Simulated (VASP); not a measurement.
A convergence study with VASP on Ho (space group no. 194 when undisturbed): a few settings are varied, all else stays as given below, so the limit is that of these other settings. One atom is moved off its site, so that forces are finite.

```
Ho
1.0
    1.79537    -3.10967     0.00000
    1.79537     3.10967     0.00000
    0.00000     0.00000     5.63686
Ho
2
Direct
  0.33333   0.66667   0.25887
  0.66667   0.33333   0.75000
```
Starting moments (μB, in the order of the record's atoms Ho Ho): 4.0 4.0.

All values below come from PBE GGA, VASP's PBE PAW potentials (set 64) (plane waves; VASP). The last row used: 300 eV cut-off, 20×20×11 Γ-centred mesh, tetrahedra with Blöchl corrections, potentials Ho.

| setting | E (eV/atom) | pressure (GPa) | largest force (eV/Å) | total spin moment (μB per two-atom cell) | irreducible k-points |
|---|---|---|---|---|---|
| 5×5×3 mesh | -6.4572 | 1.33 | 0.195 | 7.410 | 12 |
| 6×6×3 mesh | [?] | [?] | [?] | [?] | 17 |
| 7×7×4 mesh | -6.4653 | 1.10 | 0.171 | 6.937 | 28 |
| 8×8×5 mesh | -6.4646 | 1.24 | 0.162 | 6.933 | 40 |
| 10×10×6 mesh | [?] | [?] | [?] | [?] | 72 |
| 13×13×7 mesh | -6.4644 | 1.21 | 0.169 | 7.052 | 126 |
| 16×16×9 mesh | -6.4643 | 1.22 | 0.167 | 7.063 | 234 |
| 20×20×11 mesh | -6.4644 | 1.21 | 0.168 | 7.083 | 429 |

Task: Estimate the missing entries. The values scatter with the mesh rather than converge smoothly, so only rough estimates can be expected.

Result: 
- 10×10×6 mesh, E (eV/atom): -6.4642
- 10×10×6 mesh, pressure (GPa): 1.07
- 10×10×6 mesh, largest force (eV/Å): 0.164
- 10×10×6 mesh, moment (μB): 7.018
- 6×6×3 mesh, E (eV/atom): -6.4616
- 6×6×3 mesh, pressure (GPa): 1.01
- 6×6×3 mesh, largest force (eV/Å): 0.165
- 6×6×3 mesh, moment (μB): 7.067

Left out are rungs that failed or repeat a setting and relaxations that didn't move; long series are thinned to 24 rows.

The structure is a typed Ho crystal (space group no. 194). The cell was not relaxed at this level, it is distorted from the ideal structure. The spin order is the ferromagnetic one that the start imposed; others were not tried in this run. The 4f electrons are treated as valence, without a Hubbard U or spin–orbit coupling. Plain PBE is unreliable for such an open 4f shell, so the rows show convergence with the mesh, not the true magnetic state of Ho.
